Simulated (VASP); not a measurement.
VASP runs on NaCl (space group Fm-3m) share one base input (PBE GGA, plane waves, VASP's PBE PAW potentials (set 64)) and change the settings named in each case.

KPOINTS:
```
Automatic mesh
0
Gamma
7 7 7
0 0 0
```

**POSCAR**
```
NaCl
3.8850210
  0.0000000000   0.7071068599   0.7071068599
  0.7071068599   0.0000000000   0.7071068599
  0.7071068599   0.7071068599   0.0000000000
Na Cl
1 1
Cart
  0.0000000000   0.0000000000   0.0000000000
  0.7071068599   0.7071068599   0.7071068599
```

**INCAR**
```
# general
SYSTEM  =  NaCl
PREC    =  Accurate
ENCUT   =  300
LREAL   =  .FALSE.
LASPH   =  .TRUE.

# electronic loop
EDIFF   =  1E-6
NELM    =  100
ALGO    =  Normal

# smearing
ISMEAR  =  0
SIGMA   =  0.01

# functional
GGA     =  PE

# ions
ISIF    =  2

# output
LWAVE   =  .FALSE.
LCHARG  =  .FALSE.
```

POTCAR, in this order: Na_pv Cl (PBE.64 set). Program: vasp_std.

| change | E(σ→0) (eV/atom) | pressure (GPa) |
|---|---|---|
| base run | -3.3668 | 3.03 |
| EDIFF = 1E-09, ENCUT = 420, KPOINTS 10×10×10 Γ-centred mesh | -3.3666 | 3.10 |
| ENCUT = 210, KPOINTS 4×4×4 Γ-centred mesh shifted by (0.5, 0.5, 0.5) | -3.3053 | -15.92 |
| ENCUT = 150, KPOINTS 8×8×8 Γ-centred mesh shifted by (0.5, 0.5, 0.5) | -1.2488 | -153.77 |
| EDIFF = 1E-04, KPOINTS 4×4×4 Γ-centred mesh shifted by (0.5, 0.5, 0.5) | -3.3668 | [?] |
| AEXX = 0.2, AGGAC = 0.81, AGGAX = 0.72, ALDAC = 0.19, GGA = B3, HFRCUT = -1, ISYM = 3, LHFCALC = .TRUE., PRECFOCK = Fast, KPOINTS 4×4×4 Γ-centred mesh | -3.8660 | 3.05 |
| AEXX = 0.25, HFSCREEN = 0.2, ISYM = 3, LHFCALC = .TRUE., PRECFOCK = Fast, KPOINTS 3×3×3 Γ-centred mesh | -3.9245 | 2.63 |

**Question.** Fill in the missing entries.

**Answer.** 
- EDIFF = 1E-04, KPOINTS 4×4×4 Γ-centred mesh shifted by (0.5, 0.5, 0.5), pressure (GPa): 2.95

Energies of different potentials or functionals have different zeros.  The large negative pressures at 210 and 150 eV are Pulay errors of the too small basis, not the crystal's true stress; at 300 eV the pressure is close to that at 420 eV.

Left out are runs that ran out of time, are held back, or changed the cell or the kind of run, fixed moments of cells without a moment, rows past the twelfth, gaps on odd meshes, pressures of charged cells and columns that move by less than the noise.

The structure comes from a computed database's NaCl entry; how it stands against other phases isn't given here. The cell was not relaxed at this level, its lattice was scaled by up to 2.5 %.
